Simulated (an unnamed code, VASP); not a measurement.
# TiClO (TiClO monolayer) in two plane-wave programs, part 3 of 3

Wanted: the spread between two codes on one cell, functional and k mesh. The cell is taken from a series of runs on this material, whose earlier steps may have relaxed, scaled, displaced or heated it; both programs get it as it stands.

VASP 6.6.1 and the unnamed code.

So far: The starting structure; the unnamed code: single point, PBEsol, DFT+U, pair 1; VASP: single point, PBEsol, DFT+U, pair 1; Side by side; the unnamed code: single point, PBEsol, DFT+U, pair 2.

## 6. VASP: single point, PBEsol, DFT+U, pair 2

Level of this step: PBEsol, DFT+U (Ti d 2.1 eV), spin-polarised from an antiferromagnetic start; plane waves and PAW (Ti_sv, Cl, O) (VASP).

The same cell, functional, mesh and smearing now go to VASP, with its own data sets.

The input, INCAR:

```
SYSTEM = TiClO
PREC = Accurate
ENCUT = 520
EDIFF = 1E-06
NELM = 200
ISMEAR = -1
SIGMA = 0.04
LREAL = .FALSE.
ALGO = Normal
GGA = PS
NBANDS = 68
ISPIN = 2
MAGMOM = 0.66 -0.66 0.66 -0.66 0.01 -0.01 0.01 -0.01 0.01 -0.01 0.01 -0.01
LDAU = .TRUE.
LDAUTYPE = 2
LDAUL = 2 -1 -1
LDAUU = 2.1 0 0
LDAUJ = 0 0 0
LDAUPRINT = 1
LASPH = .TRUE.
LMAXMIX = 4
LORBIT = 11
LWAVE = .FALSE.
LCHARG = .FALSE.
ISIF = 2
GGA_COMPAT = .FALSE.
KPAR = 2
```

The input, POSCAR:

```
TiClO
1.0
    3.2786000000      0.0000000000      0.0000000000
    0.0000000000      7.5800000000      0.0000000000
    0.0000000000      0.0000000000     20.1392000000
Ti Cl O
4 4 4
Direct
    0.0000000000      0.2500000000      0.5486440000
    0.0000000000      0.7500000000      0.5486440000
    0.5000000000      0.0000000000      0.4513560000
    0.5000000000      0.5000000000      0.4513560000
    0.5000000000      0.2500000000      0.6275920000
    0.5000000000      0.7500000000      0.6275920000
    0.0000000000      0.0000000000      0.3724080000
    0.0000000000      0.5000000000      0.3724080000
    0.5000000000      0.2500000000      0.4740830000
    0.5000000000      0.7500000000      0.4740830000
    0.0000000000      0.0000000000      0.5259170000
    0.0000000000      0.5000000000      0.5259170000
```

The input, KPOINTS:

```
Automatic mesh
0
Gamma
8 4 1
0 0 0
```

The projector-augmented-wave data sets are Ti_sv, Cl and O (PBE family, release 64).

On the command line:

```
$ mpirun -np 2 vasp_std
```

Numbers of over 12 decimals in the logs are rounded to 6 here.

Log:

```text
[banner, memory and clock lines left out]
running    2 mpi-ranks, on    1 nodes
[...]
[... a notice as in an earlier step ...]

 LDA part: xc-table for (Slater+PW92), standard interpolation
 POSCAR, INCAR and KPOINTS ok, starting setup
[...]
entering main loop
       N       E                     dE             d eps       ncg     rms          rms(c)
DAV:   1     0.123468805593E+04    0.12347E+04   -0.47391E+04  4648   0.132E+03
DAV:   2     0.897067443212E+02   -0.11450E+04   -0.11081E+04  5180   0.389E+02
DAV:   3    -0.845400560687E+02   -0.17425E+03   -0.17257E+03  5400   0.155E+02
DAV:   4    -0.100187504182E+03   -0.15647E+02   -0.15595E+02  6680   0.436E+01
[...]
DAV:  28    -0.843741758589E+02   -0.16119E-05   -0.45629E-08  2848   0.664E-04    0.242E-04
DAV:  29    -0.843741776834E+02   -0.18245E-05   -0.83931E-08  2960   0.515E-04    0.153E-04
DAV:  30    -0.843741783705E+02   -0.68715E-06   -0.33826E-08  2840   0.417E-04
   1 F= -.84374178E+02 E0= -.84374150E+02  d E =-.577096E-04  mag=     0.0000
```

Parts of OUTCAR (step 6):

```text
  Total       15.3298906      3.8715758      9.8422648      0.0000000      0.0682790      0.0000000
  in kB       49.0738108     12.3936292     31.5069072      0.0000000      0.2185738      0.0000000
  external PRESSURE =      30.9914491 kB  Pullay stress =       0.0000000 kB

 POSITION                                       TOTAL-FORCE (eV/Angst)
 -----------------------------------------------------------------------------------
      0.00000      1.89500     11.04925        -0.000000      0.015697     -1.685777
      0.00000      5.68500     11.04925        -0.000000      0.015697     -1.685777
      1.63930      0.00000      9.08995        -0.000000     -0.015697      1.685777
      1.63930      3.79000      9.08995        -0.000000     -0.015697      1.685777
      1.63930      1.89500     12.63920        -0.000000     -0.001335      1.701973
      1.63930      5.68500     12.63920        -0.000000     -0.001335      1.701973
      0.00000      0.00000      7.50000        -0.000000      0.001335     -1.701973
      0.00000      3.79000      7.50000         0.000000      0.001335     -1.701973
      1.63930      1.89500      9.54765         0.000000     -0.009808      0.420109
      1.63930      5.68500      9.54765         0.000000     -0.009808      0.420109
      0.00000      0.00000     10.59155        -0.000000      0.009808     -0.420109
      0.00000      3.79000     10.59155        -0.000000      0.009808     -0.420109
 -----------------------------------------------------------------------------------
    total drift:                                0.000000      0.000000      0.000000

  FREE ENERGIE OF THE ION-ELECTRON SYSTEM (eV)
  ---------------------------------------------------
  free  energy   TOTEN  =       -84.3741783705 eV

  energy  without entropy=      -84.3741206609  energy(sigma->0) =      -84.37414952

 magnetization (x)
# of ion       s       p       d       tot
------------------------------------------
    1        0.009   0.007   0.864   0.880
    2       -0.009  -0.007  -0.864  -0.880
    3        0.009   0.007   0.864   0.880
    4       -0.009  -0.007  -0.864  -0.880
    5       -0.001  -0.001   0.000  -0.001
    6        0.001   0.001   0.000   0.001
    7       -0.001  -0.001   0.000  -0.001
    8        0.001   0.001   0.000   0.001
    9       -0.000   0.010   0.000   0.010
   10        0.000  -0.010   0.000  -0.010
   11       -0.000   0.010   0.000   0.010
   12        0.000  -0.010   0.000  -0.010
--------------------------------------------------
tot          0.000   0.000   0.000   0.000

[... 1 part as in an earlier step ...]

[... 2 further parts left out ...]
[key lines of the parts left out:]
E-fermi :  -0.2353
```

## 7. Comparison

Both answers:

| quantity | unnamed code | VASP | difference |
| --- | --- | --- | --- |
| moment on Ti1 (μB) | 0.66 | 0.88 | -0.22 |
| moment on Ti2 (μB) | -0.66 | -0.88 | +0.22 |
| moment on Ti3 (μB) | 0.66 | 0.88 | -0.22 |
| moment on Ti4 (μB) | -0.66 | -0.88 | +0.22 |

Where the cell holds vacuum, a pressure given here is an average over it and none of the material.

## 8. The unnamed code: single point, PBEsol, DFT+U, pair 3

With cell and atoms fixed, the geometry can't cause a difference; cores, projectors, grids and the points listed under the comparison can.

The cell is taken from a series of runs on this material, whose earlier steps may have relaxed, scaled, displaced or heated it; both programs get it as it stands.

The input, input.yaml:

```yaml
crystal:
  lattice:
    - [3.2786, 0.0, 0.0]
    - [0.0, 7.58, 0.0]
    - [0.0, 0.0, 20.1392]
  atoms:
    - { symbol: Ti, position: [0.0, 0.25, 0.548644], spin: 1.0 }
    - { symbol: Ti, position: [0.0, 0.75, 0.548644], spin: 1.0 }
    - { symbol: Ti, position: [0.5, 0.0, 0.451356], spin: 1.0 }
    - { symbol: Ti, position: [0.5, 0.5, 0.451356], spin: -1.0 }
    - { symbol: Cl, position: [0.5, 0.25, 0.627592] }
    - { symbol: Cl, position: [0.5, 0.75, 0.627592] }
    - { symbol: O, position: [0.5, 0.25, 0.474083] }
    - { symbol: O, position: [0.5, 0.75, 0.474083] }
    - { symbol: O, position: [0.0, 0.0, 0.525917] }
    - { symbol: O, position: [0.0, 0.5, 0.525917] }
    - { symbol: Cl, position: [0.0, 0.0, 0.372408] }
    - { symbol: Cl, position: [0.0, 0.5, 0.372408] }
magnetization:
  spin_polarized: true
kpoints:
  mp_grid: { grid: [8, 4, 1] }
hamiltonian:
  xc: pbesol
  hubbard:
    sites:
      - { species: Ti, l: d, u_eff: 2.1 }
      - { site: 0, l: d, u_eff: 2.1, starting_ns: [{ spin: up, occupation_matrix: ti1_major }, { spin: down, occupation_matrix: ti1_minor }] }
      - { site: 1, l: d, u_eff: 2.1, starting_ns: [{ spin: up, occupation_matrix: ti1_major }, { spin: down, occupation_matrix: ti1_minor }] }
      - { site: 2, l: d, u_eff: 2.1, starting_ns: [{ spin: up, occupation_matrix: ti2_major }, { spin: down, occupation_matrix: ti2_minor }] }
      - { site: 3, l: d, u_eff: 2.1, starting_ns: [{ spin: up, occupation_matrix: ti2_minor }, { spin: down, occupation_matrix: ti2_major }] }
    projectors: ortho-atomic
    occupation_matrices:
      ti1_major:
        matrix:
          - [0.812, 0.0, 0.0, -0.302, 0.0]
          - [0.0, 0.225, 0.0, 0.0, 0.0]
          - [0.0, 0.0, 0.143, 0.0, 0.0]
          - [-0.302, 0.0, 0.0, 0.43, 0.0]
          - [0.0, 0.0, 0.0, 0.0, 0.127]
      ti1_minor:
        matrix:
          - [0.105, 0.0, 0.0, 0.065, 0.0]
          - [0.0, 0.206, 0.0, 0.0, 0.0]
          - [0.0, 0.0, 0.122, 0.0, 0.0]
          - [0.065, 0.0, 0.0, 0.201, 0.0]
          - [0.0, 0.0, 0.0, 0.0, 0.114]
      ti2_major:
        matrix:
          - [0.812, 0.0, 0.0, -0.302, 0.0]
          - [0.0, 0.225, 0.0, 0.0, 0.0]
          - [0.0, 0.0, 0.143, 0.0, 0.0]
          - [-0.302, 0.0, 0.0, 0.43, 0.0]
          - [0.0, 0.0, 0.0, 0.0, 0.127]
      ti2_minor:
        matrix:
          - [0.105, 0.0, 0.0, 0.065, 0.0]
          - [0.0, 0.206, 0.0, 0.0, 0.0]
          - [0.0, 0.0, 0.122, 0.0, 0.0]
          - [0.065, 0.0, 0.0, 0.201, 0.0]
          - [0.0, 0.0, 0.0, 0.0, 0.114]
scf:
  occupations: { method: fermi_dirac, width: 0.04 }
output:
  eigenvalues: true
```

On the command line:

```
$ dft run input.yaml --threads 4 --pin off --max-ram 8192MiB --backend cpu --events-out ev --progress --plain --runs-dir out
```

Log:

```text
[...]
Crystal: 12 atoms, lattice volume = 500.495 Å³
Basis set: ecut = 420 eV, 9829 PW (Γ)
Bands: 64, of which v1, the nominal top of the filled ones, is band 50 counted from 1 (49 counted from 0)
Symmetry: 4 space group operations
[...]
k-points: 15 of 32
[...]
Starting moments: Σ|m| = 4 μB on 4 of 12 sites
[...]
k-point 1 ↑: bands = [... 46 lower, -3.1520, -2.9543, -1.0049, -0.9804, -0.8962, 1.2928, 1.9183, 1.9274, ... 10 higher]
  k-point 2 ↑: bands = [... 46 lower, -3.1582, -3.1139, -0.9446, -0.9334, -0.9150, 1.7304, 1.8280, 1.8687, ... 10 higher]
  k-point 14 ↓: bands = [... 46 lower, -3.2639, -3.2578, 0.1706, 1.4074, 1.6107, 1.7693, 1.8164, 2.0378, ... 10 higher]
Occupation matrices written to <dir>
[key lines of the parts left out:]
SCF converged after 16 iterations
Magnetization: 2.0000 μB (51.0000 up, 49.0000 down)
Free energy (F): -16393.362215 eV
Fermi energy:    0.644004 eV
```

Run time: 40 s. Hardware: 4 threads of Arm Neoverse V1, shared host; peak memory 1.6 GiB.

## 9. VASP: single point, PBEsol, DFT+U, pair 3

The same cell, functional, mesh and smearing now go to VASP, with its own data sets.

INCAR, as its differences from that of step 6:

```diff
@@ -10,5 +10,5 @@
 GGA = PS
-NBANDS = 68
+NBANDS = 69
 ISPIN = 2
-MAGMOM = 0.66 -0.66 0.66 -0.66 0.01 -0.01 0.01 -0.01 0.01 -0.01 0.01 -0.01
+MAGMOM = 0.66 0.66 0.67 -0.66 0.01 0.01 0.01 -0.01 0.01 0.01 -0.01 -0.03
 LDAU = .TRUE.
```

POSCAR is that of step 6.

KPOINTS is that of step 6.

On the command line:

```
$ mpirun -np 2 vasp_std
```

Log:

```text
[... set-up lines as in an earlier step ...]
 entering main loop
       N       E                     dE             d eps       ncg     rms          rms(c)
DAV:   1     0.122525484770E+04    0.12253E+04   -0.46940E+04  4692   0.130E+03
DAV:   2     0.879553468101E+02   -0.11373E+04   -0.10981E+04  5223   0.384E+02
DAV:   3    -0.845334106457E+02   -0.17249E+03   -0.17070E+03  5433   0.153E+02
DAV:   4    -0.100170116736E+03   -0.15637E+02   -0.15578E+02  6784   0.431E+01
[...]
DAV:  35    -0.843752083339E+02   -0.11404E-05   -0.52294E-08  3006   0.762E-04    0.293E-04
DAV:  36    -0.843752095541E+02   -0.12202E-05   -0.57759E-08  3109   0.918E-04    0.198E-04
DAV:  37    -0.843752097370E+02   -0.18295E-06   -0.20823E-08  2952   0.694E-04
   1 F= -.84375210E+02 E0= -.84375131E+02  d E =-.158244E-03  mag=     2.0001
```

Parts of OUTCAR (step 9):

```text
  Total       15.3311550      3.8605163      9.8455034      0.0000000      0.0000000      0.0000000
  in kB       49.0778583     12.3582254     31.5172745      0.0000000      0.0000000      0.0000000
  external PRESSURE =      30.9844527 kB  Pullay stress =       0.0000000 kB

 POSITION                                       TOTAL-FORCE (eV/Angst)
 -----------------------------------------------------------------------------------
      0.00000      1.89500     11.04925         0.000000      0.030695     -1.682738
      0.00000      5.68500     11.04925         0.000000     -0.030695     -1.682738
      1.63930      0.00000      9.08995         0.000000     -0.000000      1.667340
      1.63930      3.79000      9.08995         0.000000     -0.000000      1.702136
      1.63930      1.89500     12.63920         0.000000     -0.003051      1.701949
      1.63930      5.68500     12.63920         0.000000      0.003051      1.701949
      0.00000      0.00000      7.50000         0.000000     -0.000000     -1.700990
      0.00000      3.79000      7.50000         0.000000     -0.000000     -1.702904
      1.63930      1.89500      9.54765         0.000000     -0.013370      0.421096
      1.63930      5.68500      9.54765         0.000000      0.013370      0.421096
      0.00000      0.00000     10.59155         0.000000     -0.000000     -0.437666
      0.00000      3.79000     10.59155         0.000000     -0.000000     -0.408527
 -----------------------------------------------------------------------------------
    total drift:                                0.000000      0.000000      0.000059

  FREE ENERGIE OF THE ION-ELECTRON SYSTEM (eV)
  ---------------------------------------------------
  free  energy   TOTEN  =       -84.3752097370 eV

  energy  without entropy=      -84.3750514927  energy(sigma->0) =      -84.37513061

 magnetization (x)
# of ion       s       p       d       tot
------------------------------------------
    1        0.008   0.007   0.865   0.880
    2        0.008   0.007   0.865   0.880
    3        0.009   0.007   0.870   0.885
    4       -0.009  -0.008  -0.858  -0.874
    5       -0.001  -0.001   0.000  -0.002
    6       -0.001  -0.001   0.000  -0.002
    7       -0.001  -0.001   0.000  -0.002
    8        0.001   0.001   0.000   0.001
    9       -0.000   0.010   0.000   0.010
   10       -0.000   0.010   0.000   0.010
   11       -0.001  -0.012   0.000  -0.013
   12       -0.001  -0.033   0.000  -0.034
--------------------------------------------------
tot          0.013  -0.015   1.741   1.739

[... 1 part as in an earlier step ...]

[... 2 further parts left out ...]
[key lines of the parts left out:]
E-fermi :  -0.2827
```

## 10. Differences

The two programs side by side:

| quantity | unnamed code | VASP | difference |
| --- | --- | --- | --- |
| total moment (μB) | 2.00 | 2.00 | 0.00 |
| moment on Ti3 (μB) | 0.67 | 0.89 | -0.22 |
| moment on Ti1 (μB) | 0.66 | 0.88 | -0.22 |
| moment on Ti2 (μB) | 0.66 | 0.88 | -0.22 |
| moment on Ti4 (μB) | -0.66 | -0.87 | +0.21 |

Where the cell holds vacuum, a pressure given here is an average over it and none of the material.

## 11. Outcome

- difference in total moment (single point, PBEsol, DFT+U, pair 1): 0 μB
- difference in moment on Ti1 (single point, PBEsol, DFT+U, pair 2): -0.22 μB
- difference in total moment (single point, PBEsol, DFT+U, pair 3): -1.0e-4 μB

In words: The difference in total moment is 0 μB (single point, PBEsol, DFT+U, pair 1). Pairs 1 and 2 hold one cell, so they aren't independent. How closely two codes agree says nothing of how well the functional describes the real material.

[Lines on the potential files, build, host, timing and source positions are cut from VASP's logs without a mark.]

[Logs are printed without paths, hosts, clocks, repeated set-up lines and the standing remarks that a program may print on its own settings, such as how far it seeks lower states.]

[Hosts, paths, dates, database ids (printed as entryN), source tags and the programs' standing remarks are cut or masked in the printed files.]

[VASP runs that did not converge can be left out without a line of their own.]
